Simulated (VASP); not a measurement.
# Sc3GeB (P1) in VASP: single point with r2SCAN

Aim: the single point of Sc3GeB with r2SCAN.

Program: VASP 6.6.1. These are calculated values, not measurements. Logs are shortened: lines on timing, memory, paths and dates and some standing lists are left out, and cuts for length are marked.

## (1) Starting point

The typed cell holds 5 atoms: a = 4.500 Å, b = 4.384 Å, c = 4.463 Å, α = 92.35°, β = 89.36°, γ = 92.33°.

The cell was built by a generator and needn't be a form met in nature.

## (2) Single point, r2SCAN

Input file POSCAR:

```
Sc3GeB
1.0
    4.4995210500     -0.0902378700      0.0241385900
   -0.0902378700      4.3825480100     -0.0904269300
    0.0241385900     -0.0904269300      4.4619882300
Sc Ge B
3 1 1
Direct
    0.9912280000      0.4783340000      0.4741960000
    0.5152160000      0.0088250000      0.4851400000
    0.4770670000      0.5044710000      0.0378240000
    0.0072930000      0.9654370000      0.9871540000
    0.5051320000      0.5223250000      0.5055320000
```

Input file INCAR.step1:

```
PREC = Accurate
ENCUT = 520
ISMEAR = -5
SIGMA = 0.0335
LREAL = False
LASPH = True
NELM = 100
LMAXMIX = 4
GGA = PE
ALGO = Normal
EDIFF = 1E-4
LWAVE = True
LCHARG = False
```

Input file INCAR.step2:

```
PREC = Accurate
ENCUT = 520
EDIFF = 1E-7
ISMEAR = -1
SIGMA = 0.0335
LREAL = False
LASPH = True
NELM = 100
ALGO = Normal
ISIF = 2
LWAVE = False
LCHARG = False
LMAXMIX = 4
METAGGA = R2SCAN
LMIXTAU = True
LORBIT = 11
ISTART = 1
```

Input file KPOINTS:

```
Automatic mesh
0
Gamma
  4 4 4
  0.5 0.5 0
```

Potentials or basis: VASP PAW PBE potentials, release 64 (Sc_sv, Ge_d, B).

On the command line:

```console
$ cat potpaw_PBE.64/Sc_sv/POTCAR potpaw_PBE.64/Ge_d/POTCAR potpaw_PBE.64/B/POTCAR > POTCAR
$ cp INCAR.step1 INCAR
$ mpirun -np 1 vasp_std > vasp.out
$ cp INCAR.step2 INCAR
$ mpirun -np 1 vasp_std > vasp.out
```

OUTCAR:

```text
PREC = Accurate
   ENCUT = 520
   EDIFF = 1E-7
   ISMEAR = -1
   LREAL = False
   LASPH = True
   NELM = 100
   ISIF = 2
   METAGGA = R2SCAN
   LORBIT = 11
   ISTART = 1

 ion  position               nearest neighbor table
   1  0.991  0.478  0.474-   5 2.21   5 2.32   2 2.91   3 2.91   3 3.05   4 3.07   4 3.07   4 3.11
                             2 3.19   2 3.22   2 3.24   3 3.35   3 3.40
   2  0.515  0.009  0.485-   5 2.14   5 2.25   1 2.91   3 2.92   3 3.02   4 3.13   1 3.19   1 3.22
                             3 3.23   1 3.24   3 3.38
   3  0.477  0.504  0.038-   5 2.09   5 2.38   1 2.91   2 2.92   4 3.00   2 3.02   1 3.05   4 3.08
                             4 3.11   2 3.23   1 3.35   2 3.38   1 3.40
   4  0.007  0.965  0.987-   3 3.00   1 3.07   1 3.07   3 3.08   1 3.11   3 3.11   2 3.13
   5  0.505  0.522  0.506-   3 2.09   2 2.14   1 2.21   2 2.25   1 2.32   3 2.38

  LATTYP: Found a triclinic cell.
 ALAT       =     4.5004905537
 B/A-ratio  =     1.4004390556
 C/A-ratio  =     0.9742070296
 COS(alpha) =     0.0000622180
 COS(beta)  =     0.0407298819
 COS(gamma) =     0.7061478846

  Lattice vectors:

 A1 = (  -4.4995210500,   0.0902378700,  -0.0241385900)
 A2 = (  -4.4753824600,  -0.0001890600,   4.4378496400)
 A3 = (  -0.0902378700,   4.3825480100,  -0.0904269300)

Analysis of symmetry for initial positions (statically):
=====================================================================
 Subroutine PRICEL returns:
 Original cell was already a primitive cell.

 Routine SETGRP: Setting up the symmetry group for a
 triclinic supercell.

 Subroutine GETGRP returns: Found  1 space group operations
 (whereof  1 operations were pure point group operations)
 out of a pool of  2 trial point group operations.

The static configuration has the point symmetry C_1 .

Analysis of symmetry for dynamics (positions and initial velocities):
=====================================================================
 Subroutine PRICEL returns:
 Original cell was already a primitive cell.

 Routine SETGRP: Setting up the symmetry group for a
 triclinic supercell.

 Subroutine GETGRP returns: Found  1 space group operations
 (whereof  1 operations were pure point group operations)
 out of a pool of  2 trial point group operations.

The dynamic configuration has the point symmetry C_1 .

 Subroutine INISYM returns: Found  1 space group operations
 (whereof  1 operations are pure point group operations),
 and found     1 'primitive' translations

----------------------------------------------------------------------------------------

                                     Primitive cell

  volume of cell :      87.9123

  direct lattice vectors                    reciprocal lattice vectors
     4.499521050 -0.090237870  0.024138590     0.222343189  0.004555194 -0.001110523
    -0.090237870  4.382548010 -0.090426930     0.004555194  0.228366540  0.004603448
     0.024138590 -0.090426930  4.461988230    -0.001110523  0.004603448  0.224214639

  length of vectors
     4.500490554  4.384409534  4.462969714     0.222392618  0.228458351  0.224264642

  position of ions in fractional coordinates (direct lattice)
     0.991228000  0.478334000  0.474196000
     0.515216000  0.008825000  0.485140000
     0.477067000  0.504471000  0.037824000
     0.007293000  0.965437000  0.987154000
     0.505132000  0.522325000  0.505532000

  ion indices of the primitive-cell ions
   primitive index   ion index
                 1           1
                 2           2
                 3           3
                 4           4
                 5           5

----------------------------------------------------------------------------------------

 KPOINTS: Automatic mesh

Automatic generation of k-mesh.
 Grid dimensions read from file:
 generate k-points for:    4    4    4

 Generating k-lattice:

  Cartesian coordinates                     Fractional coordinates (reciprocal lattice)
     0.055585797  0.001138798 -0.000277631     0.250000000  0.000000000 -0.000000000
     0.001138798  0.057091635  0.001150862    -0.000000000  0.250000000  0.000000000
    -0.000277631  0.001150862  0.056053660    -0.000000000  0.000000000  0.250000000

  Length of vectors
     0.055598155  0.057114588  0.056066160

  Shift w.r.t. Gamma in fractional coordinates (k-lattice)
     0.500000000  0.500000000  0.000000000

 Subroutine IBZKPT returns following result:
 ===========================================

 Found     32 irreducible k-points:

 Following reciprocal coordinates:
            Coordinates               Weight
  0.125000  0.125000  0.000000      2.000000
  0.375000  0.125000  0.000000      2.000000
 -0.375000  0.125000  0.000000      2.000000
 -0.125000  0.125000  0.000000      2.000000
  0.125000  0.375000 -0.000000      2.000000
  0.375000  0.375000  0.000000      2.000000
[... 16 lines left out ...]
 -0.375000 -0.125000  0.250000      2.000000
 -0.125000 -0.125000  0.250000      2.000000
 [... further k-points ...]
   k-points           NKPTS =     32   k-points in BZ     NKDIM =     32   number of bands    NBANDS=     30
   number of dos      NEDOS =    301   number of ions     NIONS =      5
   total plane-waves  NPLWV =  46656
   dimension x,y,z NGX =    36 NGY =   36 NGZ =   36
   dimension x,y,z NGXF=    72 NGYF=   72 NGZF=   72
   ions per type =               3   1   1
   NGX,Y,Z   is equivalent  to a cutoff of  13.30, 13.65, 13.41 a.u.
   NGXF,Y,Z  is equivalent  to a cutoff of  26.60, 27.30, 26.82 a.u.
 SYSTEM =  unknown system
   PREC   = accura    normal or accurate (medium, high low for compatibility)
   ISTART =      1    job   : 0-new  1-cont  2-samecut
   ICHARG =      0    charge: 1-file 2-atom 10-const
   ISPIN  =      1    spin polarized calculation?
   LNONCOLLINEAR =      F non collinear calculations
   LSORBIT =      F    spin-orbit coupling
   LASPH  =      T    aspherical Exc in radial PAW
   ENCUT  =  520.0 eV  38.22 Ry    6.18 a.u.   8.37  8.15  8.30*2*pi/ulx,y,z
   NELM   =    100;   NELMIN=  2; NELMDL=  0     # of ELM steps
   EDIFF  = 0.1E-06   stopping-criterion for ELM
   LREAL  =      F    real-space projection
   EDIFFG = 0.1E-05   stopping-criterion for IOM
   NSW    =      0    number of steps for IOM
   IBRION =     -1    ionic relax: 0-MD 1-quasi-New 2-CG
   NFREE  =      0    steps in history (QN), initial steepest desc. (CG)
   ISIF   =      2    stress and relaxation
   ISYM   =      2    0-nonsym 1-usesym 2-fastsym
   POTIM  = 0.5000    time-step for ionic-motion
   TEBEG  =    0.0;   TEEND  =   0.0 temperature during run
   PSTRESS=    0.0 pullay stress
   NELECT =      50.0000    total number of electrons
   NUPDOWN=      -1.0000    fix difference up-down
   EMIN   =  10.00;   EMAX   =-10.00  energy-range for DOS
   EFERMI =   0.00;   METHOD = LEGACY
   ISMEAR =    -1;   SIGMA  =   0.03  broadening in eV -4-tet -1-fermi 0-gaus
   EFERMI_NEDOS =   21; number of points for ismear=-14 and -15
   IALGO  =     38    algorithm
   IMIX   =      4    mixing-type and parameters
     AMIX     =   0.40;   BMIX     =  1.00
     AMIX_MAG =   1.60;   BMIX_MAG =  1.00
  volume/ion in A,a.u.               =      17.58       118.65
  Fermi-wavevector in a.u.,A,eV,Ry     =   1.356381  2.563188 25.031574  1.839769
  Thomas-Fermi vector in A             =   2.483389
   LORBIT       =     11    0 simple, 1 ext, 2 COOP (PROOUT), +10 PAW based schemes
   METAGGA = R2SCAN    functional components
   LHFCALC =     F    Hartree Fock is set to
   AEXX    =    0.0000 exact exchange contribution
   IVDW    =     0    specifies the selected vdW correction
   LEPSILON=     F    determine dielectric tensor
   LRPA    =     F    only Hartree local field effects (RPA)
 non-spin polarized calculation
  energy-cutoff  :      520.00
  volume of cell :       87.91
 maximum number of plane-waves:      2385
 NGX is ok and might be reduce to    36
   NGX = 17   NGY = 17   NGZ = 17

 number of electron      50.0000002 magnetization

 Free energy of the ion-electron system (eV)
  ---------------------------------------------------
  ext. energy  EPLUGINS =         0.00000000
  ---------------------------------------------------
  free energy    TOTEN  =       -57.49817292 eV

  energy without entropy =      -57.49480140  energy(sigma->0) =      -57.49648716

 E-fermi :   5.0532     XC(G=0): -11.5475

 val. band max:        5.0141330484   @ k =  -0.1250   0.1250   0.0000
 cond. band min:       5.0816823108   @ k =  -0.1250   0.1250   0.0000
 fundamental gap:      0.0675492624
 Fermi energy:         5.0532148595

 k-point     1 :       0.1250    0.1250    0.0000
  band No.  band energies     occupation
      1     -46.0140      2.00000
      2     -45.8834      2.00000
      3     -45.8212      2.00000
      4     -23.9409      2.00000
      5     -23.8551      2.00000
      6     -23.8503      2.00000
[... 22 lines left out ...]
     29       6.8360      0.00000
     30       7.4273      0.00000

 k-point     2 :       0.3750    0.1250    0.0000
  band No.  band energies     occupation
      1     -45.9962      2.00000
      2     -45.9019      2.00000
      3     -45.8205      2.00000
      4     -23.8656      2.00000
      5     -23.8299      2.00000
      6     -23.8095      2.00000
[... 22 lines left out ...]
     29       7.1439      0.00000
     30       7.6492      0.00000

 k-point     3 :      -0.3750    0.1250    0.0000
  band No.  band energies     occupation
      1     -45.9983      2.00000
      2     -45.8990      2.00000
      3     -45.8212      2.00000
      4     -23.9245      2.00000
      5     -23.8326      2.00000
      6     -23.7955      2.00000
[... 22 lines left out ...]
     29       7.0717      0.00000
     30       7.6635      0.00000

 k-point     4 :      -0.1250    0.1250    0.0000
  band No.  band energies     occupation
      1     -46.0156      2.00000
      2     -45.8810      2.00000
      3     -45.8221      2.00000
      4     -23.9784      2.00000
      5     -23.8632      2.00000
      6     -23.8250      2.00000
[... 22 lines left out ...]
     29       6.7906      0.00000
     30       7.3678      0.00000

 k-point     5 :       0.1250    0.3750   -0.0000
  band No.  band energies     occupation
      1     -46.0033      2.00000
      2     -45.8763      2.00000
      3     -45.8389      2.00000
      4     -23.8761      2.00000
      5     -23.8305      2.00000
      6     -23.8132      2.00000
[... 22 lines left out ...]
     29       7.1528      0.00000
     30       7.6851      0.00000
[... 526 lines left out ...]
     29       7.1592      0.00000
     30       7.5693      0.00000

 k-point    22 :       0.3750   -0.1250    0.2500
  band No.  band energies     occupation
      1     -45.9974      2.00000
      2     -45.8934      2.00000
      3     -45.8275      2.00000
      4     -23.9593      2.00000
      5     -23.8486      2.00000
      6     -23.8020      2.00000
[... 22 lines left out ...]
     29       7.0899      0.00000
     30       7.7466      0.00000

 k-point    23 :      -0.3750   -0.1250    0.2500
  band No.  band energies     occupation
      1     -45.9949      2.00000
      2     -45.8968      2.00000
      3     -45.8267      2.00000
      4     -23.8851      2.00000
      5     -23.8576      2.00000
      6     -23.8220      2.00000
[... 22 lines left out ...]
     29       7.0733      0.00000
     30       7.7717      0.00000

 k-point    24 :      -0.1250   -0.1250    0.2500
  band No.  band energies     occupation
      1     -46.0096      2.00000
      2     -45.8815      2.00000
      3     -45.8274      2.00000
      4     -23.9197      2.00000
      5     -23.8591      2.00000
      6     -23.8147      2.00000
[... 22 lines left out ...]
     29       7.1106      0.00000
     30       7.3407      0.00000

 [... further k-points ...]
[... 5 lines left out ...]
  --------------------------------------------------------------------------------------
  -------------------------------------------------------------------------------------
  Total        3.5730766      7.0079086      5.4690069      1.5021887      1.3210140     -0.3592666
  in kB       65.1183343    127.7171979     99.6711392     27.3769745     24.0751150     -6.5475345
  external PRESSURE =      97.5022238 kB  Pullay stress =       0.0000000 kB

 VOLUME and BASIS-vectors are now :
 -----------------------------------------------------------------------------
  energy-cutoff  :      520.00
  volume of cell :       87.91
      direct lattice vectors                 reciprocal lattice vectors
     4.499521050 -0.090237870  0.024138590     0.222343189  0.004555194 -0.001110523
    -0.090237870  4.382548010 -0.090426930     0.004555194  0.228366540  0.004603448
     0.024138590 -0.090426930  4.461988230    -0.001110523  0.004603448  0.224214639

 POSITION                                       TOTAL-FORCE (eV/Angst)
 -----------------------------------------------------------------------------------
      4.42833      1.96400      2.09653         0.624957      0.571500      1.023290
      2.32914     -0.05169      2.17633        -0.416461      0.115118      0.893361
      2.10196      2.16440      0.13467         0.289594     -0.033726     -3.284283
     -0.03048      4.14115      4.31754        -0.085581      0.522385      0.238021
      2.23792      2.19782      2.22064        -0.412510     -1.175277      1.129610
 -----------------------------------------------------------------------------------
    total drift:                               -0.001517      0.001101     -0.000935

  FREE ENERGIE OF THE ION-ELECTRON SYSTEM (eV)
  ---------------------------------------------------
  free  energy   TOTEN  =       -57.4981729240 eV

  energy  without entropy=      -57.4948014005  energy(sigma->0) =      -57.49648716

 total charge

# of ion       s       p       d       tot
------------------------------------------
    1        2.227   6.192   1.130   9.549
    2        2.239   6.206   1.173   9.619
    3        2.238   6.205   1.174   9.617
    4        1.080   1.273   9.969  12.321
    5        0.815   1.231   0.000   2.046
--------------------------------------------------
tot          8.599  21.108  13.446  43.153
```

Run time: 4.6 min. Hardware: 1 thread of Intel Xeon Platinum 8488C (Sapphire Rapids), shared host; peak memory 0.27 GiB.

What came out:

```
Free energy                                           : -57.4982 eV
Pressure                                              : 9.8 GPa
Largest force                                         : 3.297 eV/Å
Band gap on the k mesh                                : 0.07 eV, direct
Valence electrons inside the program's atomic spheres : Sc 9.55, 9.62; Ge 12.32; B 2.05
```

Forces in eV/Å, atoms in the order of the input:
```
Sc   0.625  0.572  1.023
Sc  -0.416  0.115  0.893
Sc   0.290 -0.034 -3.284
Ge  -0.086  0.522  0.238
B   -0.413 -1.175  1.130
```

Caveat: the PAW data sets were made with another functional, which shifts forces and pressure a little.
